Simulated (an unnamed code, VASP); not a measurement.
# Ti2SiGe2 in VASP and in the unnamed code

```
CELL_PARAMETERS angstrom
3.75392 0.00000 0.00000
-1.87696 3.25099 0.00000
0.00000 0.00000 6.65159
ATOMIC_POSITIONS crystal
Ti 0.00000 0.00000 0.72140
Ti 0.00000 0.00000 0.27860
Si 0.00000 0.00000 0.50000
Ge 0.33333 0.66667 0.50000
Ge 0.66667 0.33333 0.50000
```

Alike in both runs: task single point; functional PBE; k mesh 6 × 6 × 4; occupations gaussian, width 0.1 eV; no spin polarisation.

```csv
,VASP,unnamed code
version,VASP 6.6.1,unnamed code
potentials or method,"VASP PAW PBE potentials, release 64 (Ti_sv, Si, Ge_d)","scalar-relativistic, plane waves, PAW"
plane-wave cutoff (eV),520,420
valence electrons in the cell,56,56
```

The unnamed code gave:

| Quantity | Value |
| --- | --- |
| gap on the k mesh at the Fermi level (eV) | none |
| rms of the force components (eV/Å) | 13.818 |

Q: Which values does VASP return?

A: gap on the k mesh at the Fermi level (eV): none; rms of the force components (eV/Å): 13.324.

Atom by atom the forces differ by 0.493 eV/Å (rms over components). A gap of «none» marks a metal or a gap that the smearing closes.

Caveats: forces of over 1 eV/Å show positions far from the minimum, so gaps and moduli don't describe the material at rest.

Run times:

- unnamed code: 4.3 s of wall time on 1 thread of an Arm Neoverse V2, started by `dft run input.yaml --threads 1 --pin off --max-ram 2560MiB --backend cpu --events-out ev --progress --plain --runs-dir out`.

Each time is that of a single run on a host shared with other jobs, which can slow it. A run may also have computed things that aren't shown. The unnamed code was a development build. These times show the scale of the cost.
